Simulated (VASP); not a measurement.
# Cr in VASP: single point with PBEsol

Aim: the single point of Cr with PBEsol.

Everything below comes from runs of VASP 6.6.1. Logs are shortened: lines on timing, memory, paths and dates and some standing lists are left out, and cuts for length are marked.

### 1 The cell of the first run

The cell holds a slab with vacuum, 2 atoms: a = 2.867 Å, b = 5.734 Å, c = 14.000 Å, α = 90.00°, β = 90.00°, γ = 120.00°.

### 2 Single point, PBEsol, collinear spin, antiferromagnetic start

INCAR

```
PREC = Accurate
ENCUT = 520
EDIFF = 1E-7
ISMEAR = -1
SIGMA = 0.1
LREAL = F
LASPH = T
NELM = 150
ALGO = Normal
ISIF = 2
LWAVE = F
LCHARG = F
ISPIN = 2
MAGMOM = 3.9 -3.9
LORBIT = 11
LMAXMIX = 4
GGA = PS
NBANDS = 23
```

KPOINTS

```
regular mesh
0
Gamma
  18 9 1
```

POSCAR

```
Cr
1.0
    2.8670001000      0.0000000000      0.0000000000
   -2.8670001000      4.9657898400      0.0000000000
    0.0000000000      0.0000000000     14.0000000000
Cr
2
Direct
    0.0000000000      0.0000000000      0.5000000000
    0.0000000000      0.5000000000      0.5000000000
```

Potentials or basis: VASP PAW PBE potentials, release 64 (Cr_pv).

Command:

```console
> cat potpaw_PBE.64/Cr_pv/POTCAR > POTCAR
> mpirun -np 1 vasp_std > vasp.out
```

OUTCAR:

```text
PREC = Accurate
   ENCUT = 520
   EDIFF = 1E-7
   ISMEAR = -1
   LREAL = F
   LASPH = T
   NELM = 150
   ISIF = 2
   ISPIN = 2
   LORBIT = 11
   GGA = PS

 ion  position               nearest neighbor table
   1  0.000  0.000  0.500-   2 2.87   2 2.87   2 2.87   2 2.87
   2  0.000  0.500  0.500-   1 2.87   1 2.87   1 2.87   1 2.87

  LATTYP: Found a simple orthorhombic cell.
 ALAT       =     2.8670001000
 B/A-ratio  =     1.7320508081
 C/A-ratio  =     4.8831529514

  Lattice vectors:

 A1 = (   2.8670001000,   0.0000000000,   0.0000000000)
 A2 = (   0.0000000000,   4.9657898400,   0.0000000000)
 A3 = (   0.0000000000,   0.0000000000,  14.0000000000)

Analysis of symmetry for initial positions (statically):
=====================================================================
 Subroutine PRICEL returns following result:

  LATTYP: Found a hexagonal cell.
 ALAT       =     2.8670001000
 C/A-ratio  =     4.8831529514

  Lattice vectors:

 A1 = (   2.8670001000,   0.0000000000,   0.0000000000)
 A2 = (  -1.4335000500,   2.4828949200,   0.0000000000)
 A3 = (   0.0000000000,   0.0000000000,  14.0000000000)

   2 primitive cells build up your supercell.

 Routine SETGRP: Setting up the symmetry group for a
 simple orthorhombic supercell.

 Subroutine GETGRP returns: Found  8 space group operations
 (whereof  8 operations were pure point group operations)
 out of a pool of  8 trial point group operations.

The static configuration has the point symmetry D_2h.

Analysis of symmetry for dynamics (positions and initial velocities):
=====================================================================
 Subroutine PRICEL returns following result:

  LATTYP: Found a hexagonal cell.
 ALAT       =     2.8670001000
 C/A-ratio  =     4.8831529514

  Lattice vectors:

 A1 = (   2.8670001000,   0.0000000000,   0.0000000000)
 A2 = (  -1.4335000500,   2.4828949200,   0.0000000000)
 A3 = (   0.0000000000,   0.0000000000,  14.0000000000)

   2 primitive cells build up your supercell.

 Routine SETGRP: Setting up the symmetry group for a
 simple orthorhombic supercell.

 Subroutine GETGRP returns: Found  8 space group operations
 (whereof  8 operations were pure point group operations)
 out of a pool of  8 trial point group operations.

The dynamic configuration has the point symmetry D_2h.

Analysis of structural, dynamic, and magnetic symmetry:
=====================================================================
 Subroutine PRICEL returns following result:

  LATTYP: Found a hexagonal cell.
 ALAT       =     2.8670001000
 C/A-ratio  =     4.8831529514

  Lattice vectors:

 A1 = (   2.8670001000,   0.0000000000,   0.0000000000)
 A2 = (  -1.4335000500,   2.4828949200,   0.0000000000)
 A3 = (   0.0000000000,   0.0000000000,  14.0000000000)

   2 primitive cells build up your supercell.

 Routine SETGRP: Setting up the symmetry group for a
 simple orthorhombic supercell.

 Subroutine GETGRP returns: Found  8 space group operations
 (whereof  8 operations were pure point group operations)
 out of a pool of  8 trial point group operations.

The overall configuration has the point symmetry D_2h.

 Subroutine INISYM returns: Found  8 space group operations
 (whereof  8 operations are pure point group operations),
 and found     2 'primitive' translations

----------------------------------------------------------------------------------------

                                     Primitive cell

  volume of cell :      99.6584

  direct lattice vectors                    reciprocal lattice vectors
     2.867000100  0.000000000  0.000000000     0.348796639  0.201377834  0.000000000
    -1.433500050  2.482894920  0.000000000     0.000000000  0.402755667  0.000000000
     0.000000000  0.000000000 14.000000000     0.000000000  0.000000000  0.071428571

  length of vectors
     2.867000100  2.867000101 14.000000000     0.402755667  0.402755667  0.071428571

  position of ions in fractional coordinates (direct lattice)
     0.000000000  0.000000000  0.500000000

  ion indices of the primitive-cell ions
   primitive index   ion index
                 1           1

----------------------------------------------------------------------------------------

 KPOINTS: regular mesh

Automatic generation of k-mesh.
 Grid dimensions read from file:
 generate k-points for:   18    9    1

 Generating k-lattice:

  Cartesian coordinates                     Fractional coordinates (reciprocal lattice)
     0.019377591  0.011187657  0.000000000     0.055555556  0.000000000  0.000000000
     0.000000000  0.022375315  0.000000000     0.000000000  0.111111111  0.000000000
     0.000000000  0.000000000  0.071428571     0.000000000  0.000000000  1.000000000

  Length of vectors
     0.022375315  0.022375315  0.071428571

  Shift w.r.t. Gamma in fractional coordinates (k-lattice)
     0.000000000  0.000000000  0.000000000

 Subroutine IBZKPT returns following result:
 ===========================================

 Found     50 irreducible k-points:

 Following reciprocal coordinates:
            Coordinates               Weight
  0.000000  0.000000  0.000000      1.000000
  0.055556  0.000000  0.000000      4.000000
  0.111111  0.000000  0.000000      4.000000
  0.166667  0.000000  0.000000      4.000000
  0.222222  0.000000  0.000000      4.000000
  0.277778  0.000000  0.000000      4.000000
[... 16 lines left out ...]
 -0.277778  0.111111  0.000000      4.000000
 -0.222222  0.111111  0.000000      4.000000
 [... further k-points ...]
   k-points           NKPTS =     50   k-points in BZ     NKDIM =     50   number of bands    NBANDS=     23
   number of dos      NEDOS =    301   number of ions     NIONS =      2
   total plane-waves  NPLWV = 124416
   dimension x,y,z NGX =    24 NGY =   48 NGZ =  108
   dimension x,y,z NGXF=    48 NGYF=   96 NGZF=  216
   ions per type =               2
   NGX,Y,Z   is equivalent  to a cutoff of  13.92, 13.92, 12.82 a.u.
   NGXF,Y,Z  is equivalent  to a cutoff of  27.83, 27.83, 25.65 a.u.
 SYSTEM =  unknown system
   PREC   = accura    normal or accurate (medium, high low for compatibility)
   ISTART =      0    job   : 0-new  1-cont  2-samecut
   ICHARG =      2    charge: 1-file 2-atom 10-const
   ISPIN  =      2    spin polarized calculation?
   LNONCOLLINEAR =      F non collinear calculations
   LSORBIT =      F    spin-orbit coupling
   LASPH  =      T    aspherical Exc in radial PAW
   ENCUT  =  520.0 eV  38.22 Ry    6.18 a.u.   5.33 10.66 26.03*2*pi/ulx,y,z
   NELM   =    150;   NELMIN=  2; NELMDL= -5     # of ELM steps
   EDIFF  = 0.1E-06   stopping-criterion for ELM
   LREAL  =      F    real-space projection
   EDIFFG = 0.1E-05   stopping-criterion for IOM
   NSW    =      0    number of steps for IOM
   IBRION =     -1    ionic relax: 0-MD 1-quasi-New 2-CG
   NFREE  =      0    steps in history (QN), initial steepest desc. (CG)
   ISIF   =      2    stress and relaxation
   ISYM   =      2    0-nonsym 1-usesym 2-fastsym
   POTIM  = 0.5000    time-step for ionic-motion
   TEBEG  =    0.0;   TEEND  =   0.0 temperature during run
   PSTRESS=    0.0 pullay stress
   NELECT =      24.0000    total number of electrons
   NUPDOWN=      -1.0000    fix difference up-down
   EMIN   =  10.00;   EMAX   =-10.00  energy-range for DOS
   EFERMI =   0.00;   METHOD = LEGACY
   ISMEAR =    -1;   SIGMA  =   0.10  broadening in eV -4-tet -1-fermi 0-gaus
   EFERMI_NEDOS =   21; number of points for ismear=-14 and -15
   IALGO  =     38    algorithm
   IMIX   =      4    mixing-type and parameters
     AMIX     =   0.40;   BMIX     =  1.00
     AMIX_MAG =   1.60;   BMIX_MAG =  1.00
  volume/ion in A,a.u.               =      99.66       672.53
  Fermi-wavevector in a.u.,A,eV,Ry     =   0.808408  1.527669  8.891725  0.653523
  Thomas-Fermi vector in A             =   1.917208
   LORBIT       =     11    0 simple, 1 ext, 2 COOP (PROOUT), +10 PAW based schemes
   GGA     = PS    functional components
   LHFCALC =     F    Hartree Fock is set to
   AEXX    =    0.0000 exact exchange contribution
   IVDW    =     0    specifies the selected vdW correction
   LEPSILON=     F    determine dielectric tensor
   LRPA    =     F    only Hartree local field effects (RPA)
 spin polarized calculation
  energy-cutoff  :      520.00
  volume of cell :      199.32
 maximum number of plane-waves:      5397
 NGX is ok and might be reduce to    24
   NGX = 11   NGY = 21   NGZ = 53

 number of electron      24.0000003 magnetization       0.0000000

 number of electron      24.0000003 magnetization      -0.0000000

 Free energy of the ion-electron system (eV)
  ---------------------------------------------------
  ext. energy  EPLUGINS =         0.00000000
  ---------------------------------------------------
  free energy    TOTEN  =       -15.47092604 eV

  energy without entropy =      -15.41172623  energy(sigma->0) =      -15.44132614

 E-fermi :  -2.3680     XC(G=0):  -3.1514

 val. band max:       -2.3979617796   @ k =   0.3889   0.1111   0.0000
 cond. band min:      -2.3674243199   @ k =   0.2222   0.2222   0.0000
 fundamental gap:      0.0305374597
 Fermi energy:        -2.3680185708

 spin component 1

 k-point     1 :       0.0000    0.0000    0.0000
  band No.  band energies     occupation
      1     -45.8408      1.00000
      2     -45.8367      1.00000
      3     -45.8115      1.00000
      4     -42.1678      1.00000
      5     -42.1363      1.00000
      6     -41.9132      1.00000
[... 613 lines left out ...]
     22       4.0913      0.00000
     23       4.2074      0.00000

 [... further k-points ...]

 spin component 2

 k-point     1 :       0.0000    0.0000    0.0000
  band No.  band energies     occupation
      1     -45.8408      1.00000
      2     -45.8367      1.00000
      3     -45.8115      1.00000
      4     -42.1678      1.00000
      5     -42.1363      1.00000
      6     -41.9132      1.00000
[... 613 lines left out ...]
     22       4.0913      0.00000
     23       4.2074      0.00000

 [... further k-points ...]

------------------------ aborting loop because EDIFF is reached ----------------------------------------

  FORCE on cell =-STRESS in cart. coord.  units (eV):
  Direction    XX          YY          ZZ          XY          YZ          ZX
  --------------------------------------------------------------------------------------
  -------------------------------------------------------------------------------------
  Total       -1.5421650     -4.1781727     -0.0103787     -0.0000000      0.0000000      0.0000000
  in kB      -12.3964506    -33.5855828     -0.0834273     -0.0000000      0.0000000      0.0000000
  external PRESSURE =     -15.3551536 kB  Pullay stress =       0.0000000 kB

 VOLUME and BASIS-vectors are now :
 -----------------------------------------------------------------------------
  energy-cutoff  :      520.00
  volume of cell :      199.32
      direct lattice vectors                 reciprocal lattice vectors
     2.867000100  0.000000000  0.000000000     0.348796639  0.201377834  0.000000000
    -2.867000100  4.965789840  0.000000000     0.000000000  0.201377834  0.000000000
     0.000000000  0.000000000 14.000000000     0.000000000  0.000000000  0.071428571

 POSITION                                       TOTAL-FORCE (eV/Angst)
 -----------------------------------------------------------------------------------
      0.00000      0.00000      7.00000         0.000000      0.000000      0.000000
     -1.43350      2.48289      7.00000        -0.000000     -0.000000      0.000000
 -----------------------------------------------------------------------------------
    total drift:                               -0.000000      0.000000      0.000000

  FREE ENERGIE OF THE ION-ELECTRON SYSTEM (eV)
  ---------------------------------------------------
  free  energy   TOTEN  =       -15.4709260444 eV

  energy  without entropy=      -15.4117262297  energy(sigma->0) =      -15.44132614

 total charge

# of ion       s       p       d       tot
------------------------------------------
    1        0.322   6.096   4.097  10.515
    2        0.322   6.096   4.097  10.515
--------------------------------------------------
tot          0.645  12.192   8.194  21.031

 magnetization (x)

# of ion       s       p       d       tot
------------------------------------------
    1        0.085   0.028   3.749   3.862
    2       -0.085  -0.028  -3.749  -3.862
--------------------------------------------------
tot          0.000   0.000   0.000   0.000
```

Run time: 11 min. Hardware: 1 thread of Intel Xeon Platinum 8488C (Sapphire Rapids), shared host; peak memory 0.62 GiB.

Results:

```
Free energy                                           : -15.4709 eV
Band gap on the k mesh                                : zero (filled and empty bands overlap)
Net moment                                            : 0.00 μB per cell
Site moments                                          : Cr +3.86, -3.86 μB
Valence electrons inside the program's atomic spheres : Cr 10.52
```

Caveat: there is no dipole correction, which matters where the two faces differ; the antiferromagnetic order is the one typed at the start, and another may lie lower; the PAW data sets were made with another functional, which shifts forces and pressure a little.

The gap in the log of VASP goes by the Fermi energy; the results here count the filled bands.